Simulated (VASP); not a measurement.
# Rb3Mg2F7 in VASP: relaxation of the atoms with PBE

Aim: the relaxation of the atoms of Rb3Mg2F7 with PBE.

Everything below comes from runs of VASP 6.6.1. Logs are shortened: lines on timing, memory, paths and dates and some standing lists are left out, and cuts for length are marked.

## 1. The cell of the first run

The cell holds a slab with vacuum, 12 atoms: a = 4.060 Å, b = 4.060 Å, c = 26.120 Å, α = 90.00°, β = 90.00°, γ = 90.00°.

## 2. Relaxation of the atoms, PBE

Input file INCAR:

```
PREC = Accurate
ENCUT = 520
EDIFF = 1E-7
ISMEAR = 0
SIGMA = 0.01
LREAL = False
LASPH = True
NELM = 120
ALGO = Normal
ISIF = 2
LWAVE = False
LCHARG = False
LDIPOL = True
IDIPOL = 3
DIPOL = 0.5 0.5 0.500
GGA = PE
IBRION = 2
NSW = 100
EDIFFG = -0.003
GGA_COMPAT = False
NELMIN = 4
NELMDL = -8
KPAR = 4
```

Input file KPOINTS:

```
Automatic mesh
0
Gamma
  6 6 1
```

Input file POSCAR:

```
Rb3Mg2F7
1.0
    4.0600000000      0.0000000000      0.0000000000
    0.0000000000      4.0600000000      0.0000000000
    0.0000000000      0.0000000000     26.1200000000
Rb F Mg
3 7 2
Direct
    0.0000000000      0.0000000000      0.3445635528
    0.0000000000      0.0000000000      0.5000000000
    0.0000000000      0.0000000000      0.6554364472
    0.5000000000      0.5000000000      0.3445635528
    0.0000000000      0.5000000000      0.4222817764
    0.5000000000      0.0000000000      0.4222817764
    0.5000000000      0.5000000000      0.5000000000
    0.0000000000      0.5000000000      0.5777182236
    0.5000000000      0.0000000000      0.5777182236
    0.5000000000      0.5000000000      0.6554364472
    0.5000000000      0.5000000000      0.4222817764
    0.5000000000      0.5000000000      0.5777182236
```

Potentials or basis: VASP PAW PBE potentials, release 64 (Rb_sv, F, Mg).

Started as:

```
cat potpaw_PBE.64/Rb_sv/POTCAR potpaw_PBE.64/F/POTCAR potpaw_PBE.64/Mg/POTCAR > POTCAR
mpirun -np 4 vasp_std > vasp.out
```

OUTCAR:

```text
PREC = Accurate
   ENCUT = 520
   EDIFF = 1E-7
   ISMEAR = 0
   LREAL = False
   LASPH = True
   NELM = 120
   ISIF = 2
   GGA = PE
   IBRION = 2
   NSW = 100
   EDIFFG = -0.003
   NELMIN = 4
   NELMDL = -8

 ion  position               nearest neighbor table
   1  0.000  0.000  0.345-   4 2.87   4 2.87   4 2.87   4 2.87   5 2.87   6 2.87   6 2.87   5 2.87
                            11 3.52  11 3.52  11 3.52  11 3.52   2 4.06   2 5.74   2 5.74   2 5.74
   2  0.000  0.000  0.500-   7 2.87   7 2.87   7 2.87   7 2.87   9 2.87   5 2.87   6 2.87   8 2.87
                             6 2.87   5 2.87   9 2.87   8 2.87  12 3.52  11 3.52  11 3.52  11 3.52
   3  0.000  0.000  0.655-  10 2.87  10 2.87  10 2.87  10 2.87   9 2.87   9 2.87   8 2.87   8 2.87
                            12 3.52  12 3.52  12 3.52  12 3.52   2 4.06   2 5.74   2 5.74   2 5.74
   4  0.500  0.500  0.345-  11 2.03   1 2.87   1 2.87   1 2.87   1 2.87
   5  0.000  0.500  0.422-  11 2.03  11 2.03   1 2.87   1 2.87   2 2.87   2 2.87
   6  0.500  0.000  0.422-  11 2.03  11 2.03   1 2.87   2 2.87   1 2.87   2 2.87
   7  0.500  0.500  0.500-  11 2.03  12 2.03   2 2.87   2 2.87   2 2.87   2 2.87
   8  0.000  0.500  0.578-  12 2.03  12 2.03   2 2.87   2 2.87   3 2.87   3 2.87
   9  0.500  0.000  0.578-  12 2.03  12 2.03   2 2.87   3 2.87   2 2.87   3 2.87
  10  0.500  0.500  0.655-  12 2.03   3 2.87   3 2.87   3 2.87   3 2.87
  11  0.500  0.500  0.422-   5 2.03   6 2.03   6 2.03   5 2.03   4 2.03   7 2.03   1 3.52   2 3.52
                             1 3.52   1 3.52   2 3.52   2 3.52   1 3.52   2 3.52
  12  0.500  0.500  0.578-   8 2.03   9 2.03   9 2.03   8 2.03   7 2.03  10 2.03   2 3.52   3 3.52
                             2 3.52   2 3.52   3 3.52   3 3.52   2 3.52   3 3.52

  LATTYP: Found a simple tetragonal cell.
 ALAT       =     4.0600000000
 C/A-ratio  =     6.4334975369

  Lattice vectors:

 A1 = (   4.0600000000,   0.0000000000,   0.0000000000)
 A2 = (   0.0000000000,   4.0600000000,   0.0000000000)
 A3 = (   0.0000000000,   0.0000000000,  26.1200000000)

Analysis of symmetry for initial positions (statically):
=====================================================================
 Subroutine PRICEL returns:
 Original cell was already a primitive cell.

 Routine SETGRP: Setting up the symmetry group for a
 simple tetragonal supercell.

 Subroutine GETGRP returns: Found 16 space group operations
 (whereof 16 operations were pure point group operations)
 out of a pool of 16 trial point group operations.

The static configuration has the point symmetry D_4h.

Analysis of symmetry for dynamics (positions and initial velocities):
=====================================================================
 Subroutine PRICEL returns:
 Original cell was already a primitive cell.

 Routine SETGRP: Setting up the symmetry group for a
 simple tetragonal supercell.

 Subroutine GETGRP returns: Found 16 space group operations
 (whereof 16 operations were pure point group operations)
 out of a pool of 16 trial point group operations.

The dynamic configuration has the point symmetry D_4h.

 Subroutine INISYM returns: Found 16 space group operations
 (whereof 16 operations are pure point group operations),
 and found     1 'primitive' translations

----------------------------------------------------------------------------------------

                                     Primitive cell

  volume of cell :     430.5516

  direct lattice vectors                    reciprocal lattice vectors
     4.060000000  0.000000000  0.000000000     0.246305419  0.000000000  0.000000000
     0.000000000  4.060000000  0.000000000     0.000000000  0.246305419  0.000000000
     0.000000000  0.000000000 26.120000000     0.000000000  0.000000000  0.038284839

  length of vectors
     4.060000000  4.060000000 26.120000000     0.246305419  0.246305419  0.038284839

  position of ions in fractional coordinates (direct lattice)
     0.000000000  0.000000000  0.344563553
     0.000000000  0.000000000  0.500000000
     0.000000000  0.000000000  0.655436447
     0.500000000  0.500000000  0.344563553
     0.000000000  0.500000000  0.422281776
     0.500000000  0.000000000  0.422281776
     0.500000000  0.500000000  0.500000000
[... 74 lines left out ...]
   LASPH  =      T    aspherical Exc in radial PAW
   ENCUT  =  520.0 eV  38.22 Ry    6.18 a.u.   7.55  7.55 48.57*2*pi/ulx,y,z
   NELM   =    120;   NELMIN=  4; NELMDL= -8     # of ELM steps
   EDIFF  = 0.1E-06   stopping-criterion for ELM
   LREAL  =      F    real-space projection
   EDIFFG = -.3E-02   stopping-criterion for IOM
   NSW    =    100    number of steps for IOM
   IBRION =      2    ionic relax: 0-MD 1-quasi-New 2-CG
   NFREE  =      1    steps in history (QN), initial steepest desc. (CG)
   ISIF   =      2    stress and relaxation
   ISYM   =      2    0-nonsym 1-usesym 2-fastsym
   POTIM  = 0.5000    time-step for ionic-motion
   TEBEG  =    0.0;   TEEND  =   0.0 temperature during run
   PSTRESS=    0.0 pullay stress
   NELECT =      80.0000    total number of electrons
   NUPDOWN=      -1.0000    fix difference up-down
   EMIN   =  10.00;   EMAX   =-10.00  energy-range for DOS
   EFERMI =   0.00;   METHOD = LEGACY
   ISMEAR =     0;   SIGMA  =   0.01  broadening in eV -4-tet -1-fermi 0-gaus
   EFERMI_NEDOS =   21; number of points for ismear=-14 and -15
   IALGO  =     38    algorithm
   IMIX   =      4    mixing-type and parameters
     AMIX     =   0.40;   BMIX     =  1.00
     AMIX_MAG =   1.60;   BMIX_MAG =  1.00
  volume/ion in A,a.u.               =      35.88       242.13
  Fermi-wavevector in a.u.,A,eV,Ry     =   0.934178  1.765341 11.873654  0.872689
  Thomas-Fermi vector in A             =   2.060956
   LORBIT       =      0    0 simple, 1 ext, 2 COOP (PROOUT), +10 PAW based schemes
   GGA     = PE    functional components
   LHFCALC =     F    Hartree Fock is set to
   AEXX    =    0.0000 exact exchange contribution
   IVDW    =     0    specifies the selected vdW correction
   LEPSILON=     F    determine dielectric tensor
   LRPA    =     F    only Hartree local field effects (RPA)
 conjugate gradient relaxation of ions
 non-spin polarized calculation
 Gauss-broadening in eV      SIGMA  =   0.01
  energy-cutoff  :      520.00
  volume of cell :      430.55
 maximum number of plane-waves:     11657
   NGX = 15   NGY = 15   NGZ = 97

--------------------------------------- Ionic step        1  -------------------------------------------

 number of electron      79.9999945 magnetization

 Free energy of the ion-electron system (eV)
  ---------------------------------------------------
  ext. energy  EPLUGINS =         0.00000000
  ---------------------------------------------------
  free energy    TOTEN  =       -56.15112344 eV

  energy without entropy =      -56.15112344  energy(sigma->0) =      -56.15112344

------------------------ aborting loop because EDIFF is reached ----------------------------------------

  FORCE on cell =-STRESS in cart. coord.  units (eV):
  Direction    XX          YY          ZZ          XY          YZ          ZX
  --------------------------------------------------------------------------------------
  -------------------------------------------------------------------------------------
  Total        2.1361638      2.1361638      1.9131438      0.0000000      0.0000000     -0.0000000
  in kB        7.9491353      7.9491353      7.1192291      0.0000000      0.0000000     -0.0000000
  external PRESSURE =       7.6724999 kB  Pullay stress =       0.0000000 kB
[... 119 lines left out ...]
  FREE ENERGIE OF THE ION-ELECTRON SYSTEM (eV)
  ---------------------------------------------------
  free  energy   TOTEN  =       -56.1673043768 eV

  energy  without entropy=      -56.1673043768  energy(sigma->0) =      -56.16730438

[... ionic steps 4 to 11 ...]

--------------------------------------- Ionic step       12  -------------------------------------------

 number of electron      79.9999947 magnetization

------------------------ aborting loop because EDIFF is reached ----------------------------------------
[... 41 lines left out ...]
--------------------------------------- Ionic step       13  -------------------------------------------

 number of electron      79.9999947 magnetization

 dipolmoment           0.000000      0.000000     -0.000000 electrons x Angstroem

------------------------ aborting loop because EDIFF is reached ----------------------------------------

  FORCE on cell =-STRESS in cart. coord.  units (eV):
  Direction    XX          YY          ZZ          XY          YZ          ZX
  --------------------------------------------------------------------------------------
  -------------------------------------------------------------------------------------
  Total        1.0476742      1.0476742     -0.2364586      0.0000000      0.0000000      0.0000000
  in kB        3.8986262      3.8986262     -0.8799145      0.0000000      0.0000000      0.0000000
  external PRESSURE =       2.3057793 kB  Pullay stress =       0.0000000 kB
[... 33 lines left out ...]
--------------------------------------- Ionic step       14  -------------------------------------------

 number of electron      79.9999947 magnetization

 dipolmoment           0.000000      0.000000      0.000000 electrons x Angstroem

 Free energy of the ion-electron system (eV)
  ---------------------------------------------------
  ext. energy  EPLUGINS =         0.00000000
  ---------------------------------------------------
  free energy    TOTEN  =       -56.20112314 eV

  energy without entropy =      -56.20112314  energy(sigma->0) =      -56.20112314

 E-fermi :  -3.9977     XC(G=0):  -4.3047

 val. band max:       -4.0495198870   @ k =   0.5000   0.5000   0.0000
 cond. band min:       1.1105685033   @ k =   0.0000   0.0000   0.0000
 fundamental gap:      5.1600883903
 Fermi energy:        -3.9977362477

 k-point     1 :       0.0000    0.0000    0.0000
  band No.  band energies     occupation
      1     -27.1470      2.00000
      2     -27.1465      2.00000
      3     -26.3573      2.00000
      4     -24.0389      2.00000
      5     -24.0199      2.00000
      6     -23.6031      2.00000
[... 499 lines left out ...]
     47       5.3011      0.00000
     48       5.3198      0.00000

------------------------ aborting loop because EDIFF is reached ----------------------------------------

 vacuum level on the upper side and lower side of the slab       (xc-potential included)        -0.056        -0.056

  FORCE on cell =-STRESS in cart. coord.  units (eV):
  Direction    XX          YY          ZZ          XY          YZ          ZX
  --------------------------------------------------------------------------------------
  -------------------------------------------------------------------------------------
  Total        1.0420226      1.0420226     -0.2526086      0.0000000      0.0000000      0.0000000
  in kB        3.8775952      3.8775952     -0.9400123      0.0000000      0.0000000      0.0000000
  external PRESSURE =       2.2717260 kB  Pullay stress =       0.0000000 kB
[... 27 lines left out ...]
  FREE ENERGIE OF THE ION-ELECTRON SYSTEM (eV)
  ---------------------------------------------------
  free  energy   TOTEN  =       -56.2011231436 eV

  energy  without entropy=      -56.2011231436  energy(sigma->0) =      -56.20112314

 reached required accuracy - stopping structural energy minimisation

 vacuum level on the upper side and lower side of the slab         1.645         1.645
```

It took 26 min on 4 MPI ranks of Intel Xeon Platinum 8259CL at 2.50GHz (Skylake/Cascade Lake), shared host; peak memory 0.58 GiB.

Results:

```yaml
Free_energy: -56.2011 eV
Energy_gained_by_relaxing: 4.2 meV/atom
Ionic_steps: 14
Band_gap_on_the_k_mesh: 5.16 eV (least direct gap 5.28 eV)
```

Forces on the atoms (eV/Å):
```
Rb   0.000  0.000 -0.003
Rb   0.000  0.000  0.000
Rb   0.000  0.000  0.003
F    0.000  0.000 -0.001
F    0.000  0.000  0.001
F    0.000  0.000  0.001
F    0.000  0.000  0.000
F    0.000  0.000 -0.001
F    0.000  0.000 -0.001
F    0.000  0.000  0.001
Mg   0.000  0.000 -0.003
Mg   0.000  0.000  0.003
```

The path:
```tsv
step	energy change (eV)	largest force (eV/Å)	pressure (GPa)
1	0.0000	0.3034	0.77
2	-0.0126	0.2282	0.76
3	-0.0162	0.1605	0.75
4	-0.0243	0.1178	0.71
5	-0.0341	0.1533	0.57
6	-0.0390	0.1070	0.50
7	-0.0467	0.0649	0.30
8	-0.0469	0.0606	0.26
9	-0.0494	0.0404	0.24
10	-0.0495	0.0572	0.24
11	-0.0494	0.0645	0.22
12	-0.0500	0.0041	0.23
13	-0.0500	0.0040	0.23
14	-0.0500	0.0030	0.23
```

Final structure:
```
CELL_PARAMETERS angstrom
4.06000 0.00000 0.00000
0.00000 4.06000 0.00000
0.00000 0.00000 26.12000
ATOMIC_POSITIONS crystal
Rb 0.00000 0.00000 0.33890
Rb 0.00000 0.00000 0.50000
Rb 0.00000 0.00000 0.66110
F 0.50000 0.50000 0.34225
F 0.00000 0.50000 0.41975
F 0.50000 0.00000 0.41975
F 0.50000 0.50000 0.50000
F 0.00000 0.50000 0.58025
F 0.50000 0.00000 0.58025
F 0.50000 0.50000 0.65775
Mg 0.50000 0.50000 0.41983
Mg 0.50000 0.50000 0.58017
```
